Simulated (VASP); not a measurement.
TaC (rock salt) relaxed at rising pressure, in one space group throughout; other phases were not tried. The pressures are those reached. Calculation: LDA (Ceperley-Alder, Perdew-Zunger), VASP's LDA PAW potentials (set 64) (plane waves; VASP).

| P (GPa) | V (Å³/atom) | k-mesh |
|---|---|---|
| -0.12 | 10.804 | 14×14×14 |
| 4.94 | 10.657 | 14×14×14 |
| 9.94 | 10.521 | 14×14×14 |
| 19.99 | 10.271 | 14×14×14 |
| 30.06 | 10.050 | 15×15×15 |

A change of mesh leaves a small step in the series.

**Question.** Fit an equation of state and predict the volume at 44.93 GPa.

**Answer.** Least squares on the third-order Birch-Murnaghan form, P = (3B0/2)(y⁷ − y⁵)[1 + (3/4)(B′ − 4)(y² − 1)] with y = (V0/V)^(1/3), gives V0 = 10.801 Å³/atom, B0 = 357 GPa and B′ = 4.3, and so 9.761 Å³/atom. The run gave 9.760 Å³/atom, -0.0 % from the fit.

Pressures at which the relaxation failed are left out.

The compound is TaC in the rock salt structure. The electron count is odd and the run is not spin-polarised, which forces a metal.
